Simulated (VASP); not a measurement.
# MnSe with optB86b-vdW + U: from relaxation to properties, part 5 of 10

What structure does MnSe take at this level, and what are its properties? The start is a cell from a database of measured crystal structures.

VASP 6.6.1, plane waves and PAW; the level of theory is named at each step.

Still holding for the runs below: The magnetic order is the lowest of the few collinear ones that converged above; longer or canted patterns were not tried. With U or an open f shell each start may have settled in an orbital state of its own, so the order itself isn't shown. The cell is doubled for it, so bands and modes from the zone boundary of the chemical cell fold onto Γ and the labels are those of the larger cell.

So far, gap on the k-mesh (eV): step 2 (magnetic start: ferromagnetic) 0.664; step 3 (magnetic start: antiferromagnetic, q = (0, 0, 1/2)) 1.79; step 4 (magnetic start: antiferromagnetic, q = (1/2, 1/2, 0)) 0.946.

The database entry behind the starting cell differs from later determinations by our own check (about 0.4 % short), so it need not match the best structure at ambient conditions.

## 7. Second relaxation

Level of this step: optB86b-vdW, DFT+U (Mn d 5 eV), spin-polarised from an antiferromagnetic start; plane waves and PAW (Mn_pv, Se) (VASP).

A relaxation keeps the plane waves of the cell it began with, so it is repeated from the new cell, on a basis made for it.

Contents of INCAR:

```
SYSTEM = MnSe
PREC = Accurate
ENCUT = 400
EDIFF = 1E-06
NELM = 100
ISMEAR = 0
SIGMA = 0.05
LREAL = .FALSE.
ALGO = Normal
GGA = MK
AGGAC = 0
LUSE_VDW = .TRUE.
PARAM1 = 0.1234
PARAM2 = 1
LASPH = .TRUE.
NBANDS = 27
ISPIN = 2
MAGMOM = 4.55 -4.55 0 0
LDAU = .TRUE.
LDAUTYPE = 2
LDAUL = 2 -1
LDAUU = 5 0
LDAUJ = 0 0
LDAUPRINT = 1
LMAXMIX = 4
LORBIT = 11
LWAVE = .FALSE.
LCHARG = .FALSE.
KPAR = 4
IBRION = 2
NSW = 60
ISIF = 3
EDIFFG = -0.01
```

Contents of POSCAR:

```
MnSe
1.0
    0.0000000000      2.7462933315      2.7462933315
    2.7462933315      0.0000000000      2.7462933315
    5.4877001748      5.4877001748      0.0048864881
Mn Se
2 2
Direct
    0.0000000000      0.0000000000      0.0000000000
    0.0000000000      0.0000000000      0.5000000000
    0.5000000000      0.5000000000      0.2500000000
    0.5000000000      0.5000000000      0.7500000000
```

Contents of KPOINTS:

```
Automatic mesh
0
Gamma
6 6 6
0 0 0
```

The projector-augmented-wave data sets are Mn_pv and Se (PBE family, release 64).

On the command line:

```
> mpirun -np 4 vasp_std
```

Output:

```text
[... set-up lines as in an earlier step ...]
 entering main loop
       N       E                     dE             d eps       ncg     rms          rms(c)
DAV:   1     0.329422831307E+03    0.32942E+03   -0.18511E+04  3928   0.121E+03
DAV:   2     0.110829917151E+02   -0.31834E+03   -0.30810E+03  3510   0.359E+02
DAV:   3    -0.117074220421E+02   -0.22790E+02   -0.22409E+02  4095   0.987E+01
DAV:   4    -0.122737328595E+02   -0.56631E+00   -0.56498E+00  3972   0.154E+01
DAV:   5    -0.122805558797E+02   -0.68230E-02   -0.68221E-02  4030   0.204E+00    0.120E+01
DAV:   6    -0.129329596885E+02   -0.65240E+00   -0.14393E+01  3486   0.429E+01    0.133E+01
DAV:   7    -0.140238243014E+02   -0.10909E+01   -0.31014E+00  3831   0.112E+01    0.746E+00
DAV:   8    -0.139757755133E+02    0.48049E-01   -0.26380E-01  3837   0.421E+00    0.449E+00
DAV:   9    -0.140547429502E+02   -0.78967E-01   -0.52753E-02  3724   0.247E+00    0.520E-01
DAV:  10    -0.140592547184E+02   -0.45118E-02   -0.11300E-02  4113   0.128E+00    0.222E-01
DAV:  11    -0.140596502259E+02   -0.39551E-03   -0.14024E-03  4092   0.280E-01    0.115E-01
DAV:  12    -0.140597817305E+02   -0.13150E-03   -0.17238E-04  4212   0.981E-02    0.570E-02
DAV:  13    -0.140598197645E+02   -0.38034E-04   -0.40574E-05  3616   0.479E-02    0.214E-02
DAV:  14    -0.140598240247E+02   -0.42603E-05   -0.42113E-06  3437   0.181E-02    0.672E-03
DAV:  15    -0.140598255269E+02   -0.15022E-05   -0.39514E-06  3903   0.115E-02    0.234E-03
DAV:  16    -0.140598270535E+02   -0.15266E-05   -0.32059E-07  1929   0.480E-03    0.190E-03
DAV:  17    -0.140598270897E+02   -0.36177E-07   -0.82458E-08  1917   0.176E-03
   1 F= -.14059827E+02 E0= -.14059827E+02  d E =-.140598E+02  mag=     0.0000
 curvature:   0.00 expect dE= 0.000E+00 dE for cont linesearch  0.000E+00
 trial: gam= 0.00000 g(F)=  0.887E-59 g(S)=  0.721E-04 ort = 0.000E+00 (trialstep = 0.100E+01)
 search vector abs. value=  0.721E-04
 reached required accuracy - stopping structural energy minimisation
```

Run time: 91 s. Hardware: 4 MPI ranks of AMD EPYC 7R43, shared host; peak memory 1.9 GiB.

From OUTCAR (step 7):

```text
   ENCUT  =  400.0 eV  29.40 Ry    5.42 a.u.   6.33  6.33 12.66*2*pi/ulx,y,z

   NELECT =      38.0000    total number of electrons

atom =   1  type =  1  l = 2

 onsite density matrix

spin component  1

  0.9371 -0.0000 -0.0006 -0.0000  0.0000
 -0.0000  0.9371 -0.0003  0.0000  0.0005
 -0.0006 -0.0003  0.9539 -0.0003  0.0000
 -0.0000  0.0000 -0.0003  0.9371 -0.0005
  0.0000  0.0005  0.0000 -0.0005  0.9539

spin component  2

 occupancies and eigenvectors

  o =  0.0129  v =  0.0000  0.0000  0.0000  0.0000  0.0000 -0.8164 -0.4087  0.0119 -0.4078 -0.0000      0.0000  0.0000  0.0000  0.0000  0.0000  0.0000  0.0000  0.0000  0.0000  0.0000
  o =  0.0129  v =  0.0000  0.0000  0.0000  0.0000  0.0000 -0.0005  0.7068  0.0000 -0.7073  0.0119      0.0000  0.0000  0.0000  0.0000  0.0000  0.0000  0.0000  0.0000  0.0000  0.0000
  o =  0.0129  v =  0.0000  0.0000  0.0000  0.0000  0.0000 -0.5774  0.5774 -0.0000  0.5774 -0.0000      0.0000  0.0000  0.0000  0.0000  0.0000  0.0000  0.0000  0.0000  0.0000  0.0000
  o =  0.0778  v =  0.0000  0.0000  0.0000  0.0000  0.0000 -0.0000  0.0084 -0.0000 -0.0084 -0.9999      0.0000  0.0000  0.0000  0.0000  0.0000  0.0000  0.0000  0.0000  0.0000  0.0000
  o =  0.0778  v =  0.0000  0.0000  0.0000  0.0000  0.0000  0.0097  0.0049  0.9999  0.0049 -0.0000      0.0000  0.0000  0.0000  0.0000  0.0000  0.0000  0.0000  0.0000  0.0000  0.0000
  o =  0.9370  v =  0.8158  0.4079  0.0416  0.4079  0.0000  0.0000  0.0000  0.0000  0.0000  0.0000      0.0000  0.0000  0.0000  0.0000  0.0000  0.0000  0.0000  0.0000  0.0000  0.0000
  o =  0.9370  v =  0.0000  0.7065  0.0000 -0.7065 -0.0416  0.0000  0.0000  0.0000  0.0000  0.0000      0.0000  0.0000  0.0000  0.0000  0.0000  0.0000  0.0000  0.0000  0.0000  0.0000
  o =  0.9371  v =  0.5774 -0.5774 -0.0000 -0.5774  0.0000  0.0000  0.0000  0.0000  0.0000  0.0000      0.0000  0.0000  0.0000  0.0000  0.0000  0.0000  0.0000  0.0000  0.0000  0.0000
  o =  0.9540  v =  0.0000  0.0294  0.0000 -0.0294  0.9991  0.0000  0.0000  0.0000  0.0000  0.0000      0.0000  0.0000  0.0000  0.0000  0.0000  0.0000  0.0000  0.0000  0.0000  0.0000
  o =  0.9540  v = -0.0339 -0.0170  0.9991 -0.0170 -0.0000  0.0000  0.0000  0.0000  0.0000  0.0000      0.0000  0.0000  0.0000  0.0000  0.0000  0.0000  0.0000  0.0000  0.0000  0.0000

atom =   2  type =  1  l = 2

 onsite density matrix

spin component  1

  0.0129 -0.0000  0.0006 -0.0000 -0.0000
 -0.0000  0.0129  0.0003  0.0000 -0.0005
  0.0006  0.0003  0.0778  0.0003  0.0000
 -0.0000  0.0000  0.0003  0.0129  0.0005
 -0.0000 -0.0005  0.0000  0.0005  0.0778

spin component  2

  0.9371 -0.0000 -0.0006 -0.0000  0.0000
 -0.0000  0.9371 -0.0003  0.0000  0.0005
 -0.0006 -0.0003  0.9539 -0.0003 -0.0000
 -0.0000  0.0000 -0.0003  0.9371 -0.0005
  0.0000  0.0005 -0.0000 -0.0005  0.9539

 occupancies and eigenvectors

  o =  0.0129  v = -0.8164 -0.4092  0.0119 -0.4073 -0.0000  0.0000  0.0000  0.0000  0.0000  0.0000      0.0000  0.0000  0.0000  0.0000  0.0000  0.0000  0.0000  0.0000  0.0000  0.0000
  o =  0.0129  v =  0.0011 -0.7065 -0.0000  0.7076 -0.0119  0.0000  0.0000  0.0000  0.0000  0.0000      0.0000  0.0000  0.0000  0.0000  0.0000  0.0000  0.0000  0.0000  0.0000  0.0000
  o =  0.0129  v =  0.5774 -0.5774  0.0000 -0.5774  0.0000  0.0000  0.0000  0.0000  0.0000  0.0000      0.0000  0.0000  0.0000  0.0000  0.0000  0.0000  0.0000  0.0000  0.0000  0.0000
  o =  0.0778  v =  0.0000  0.0084  0.0000 -0.0084 -0.9999  0.0000  0.0000  0.0000  0.0000  0.0000      0.0000  0.0000  0.0000  0.0000  0.0000  0.0000  0.0000  0.0000  0.0000  0.0000
  o =  0.0778  v = -0.0097 -0.0049 -0.9999 -0.0049 -0.0000  0.0000  0.0000  0.0000  0.0000  0.0000      0.0000  0.0000  0.0000  0.0000  0.0000  0.0000  0.0000  0.0000  0.0000  0.0000
  o =  0.9370  v =  0.0000  0.0000  0.0000  0.0000  0.0000  0.8158  0.4079  0.0416  0.4079  0.0000      0.0000  0.0000  0.0000  0.0000  0.0000  0.0000  0.0000  0.0000  0.0000  0.0000
  o =  0.9370  v =  0.0000  0.0000  0.0000  0.0000  0.0000  0.0000  0.7065  0.0000 -0.7065 -0.0416      0.0000  0.0000  0.0000  0.0000  0.0000  0.0000  0.0000  0.0000  0.0000  0.0000
  o =  0.9371  v =  0.0000  0.0000  0.0000  0.0000  0.0000 -0.5774  0.5774  0.0000  0.5774 -0.0000      0.0000  0.0000  0.0000  0.0000  0.0000  0.0000  0.0000  0.0000  0.0000  0.0000
  o =  0.9540  v =  0.0000  0.0000  0.0000  0.0000  0.0000  0.0000  0.0294 -0.0000 -0.0294  0.9991      0.0000  0.0000  0.0000  0.0000  0.0000  0.0000  0.0000  0.0000  0.0000  0.0000
  o =  0.9540  v =  0.0000  0.0000  0.0000  0.0000  0.0000  0.0339  0.0170 -0.9991  0.0170 -0.0000      0.0000  0.0000  0.0000  0.0000  0.0000  0.0000  0.0000  0.0000  0.0000  0.0000

 E-fermi :   4.8288

 spin component 1
 k-point     1 :       0.0000    0.0000    0.0000
  band No.  band energies     occupation
    ...
     15       3.8182      1.00000
     16       3.8182      1.00000
     17       4.1603      1.00000
     18       4.1603      1.00000
     19       4.1740      1.00000
     20       6.7534      0.00000
     21       7.8497      0.00000
     22       7.8497      0.00000
     23       7.8739      0.00000
     24       8.1618      0.00000
    ...

 k-point     2 :       0.1667    0.0000   -0.0000
  band No.  band energies     occupation
    ...
     15       2.4571      1.00000
     16       2.8025      1.00000
     17       3.3103      1.00000
     18       4.2832      1.00000
     19       4.2918      1.00000
     20       7.5197      0.00000
     21       7.6680      0.00000
     22       8.1106      0.00000
     23       8.2779      0.00000
     24       8.2780      0.00000
    ...

Total vdW correction in eV:      6.8856518

  Total        0.0050986      0.0050986      0.0050986     -0.0313694      0.0313694      0.0313694
  in kB        0.0987277      0.0987277      0.0987277     -0.6074300      0.6074300      0.6074300
  external PRESSURE =       0.0987277 kB  Pullay stress =       0.0000000 kB

 POSITION                                       TOTAL-FORCE (eV/Angst)
 -----------------------------------------------------------------------------------
      0.00000      0.00000      0.00000         0.000000      0.000000     -0.000000
      2.74385      2.74385      0.00244        -0.000000     -0.000000     -0.000000
      2.74507      2.74507      2.74751         0.000000      0.000000      0.000000
      5.48892      5.48892      2.74996        -0.000000     -0.000000     -0.000000
 -----------------------------------------------------------------------------------
    total drift:                                0.000000      0.000000      0.000000

  FREE ENERGIE OF THE ION-ELECTRON SYSTEM (eV)
  ---------------------------------------------------
  free  energy   TOTEN  =       -14.0598270897 eV

  energy  without entropy=      -14.0598270897  energy(sigma->0) =      -14.05982709

Total vdW correction in eV:      6.8856636

 magnetization (x)
# of ion       s       p       d       tot
------------------------------------------
    1        0.027   0.021   4.514   4.562
    2       -0.027  -0.021  -4.514  -4.562
    3        0.000   0.000   0.000   0.000
    4        0.000   0.000   0.000   0.000
--------------------------------------------------
tot          0.000   0.000  -0.000  -0.000

[... 4 parts as in an earlier step ...]

[... 14 further parts left out ...]
```

CONTCAR:

```
MnSe
   1.00000000000000
     0.0000000000000000    2.7462933315000000    2.7462933315000000
     2.7462933315000000    0.0000000000000000    2.7462933315000000
     5.4877001747999996    5.4877001747999996    0.0048864881000000
  Mn              Se
     2     2
Direct
     0.0000000000000000    0.0000000000000000    0.0000000000000000
     0.0000000000000000    0.0000000000000000    0.5000000000000000
     0.5000000000000000    0.5000000000000000    0.2500000000000000
     0.5000000000000000    0.5000000000000000    0.7500000000000000
```

Little changed from the start: no atom moved by 0.005 Å and no cell edge by 0.1 %.

Numbers from this step:

```yaml
free_energy_toten: -14.06 eV
pressure: 0.009873 GPa
scf_cycles_over_all_ionic_steps: 17
```

It ends with forces that vanish by symmetry and a pressure of 0.01 GPa. The volume moved by under 0.01 %: the run met its threshold at the first step.

(Continued in part 6 of 10.)

[Lines on the potential files, build, host, timing and source positions are cut from VASP's logs without a mark.]

[Logs are printed without paths, hosts, clocks, repeated set-up lines and the standing remarks that a program may print on its own settings, such as how far it seeks lower states.]

[Hosts, paths, dates, database ids (printed as entryN), source tags and the programs' standing remarks are cut or masked in the printed files.]

[A measured line is paired with the nearest computed mode of its activity, which favours agreement.]

[In band tables of VASP the shares of atoms and orbitals are scaled to a sum of 1 inside the atoms' spheres.]
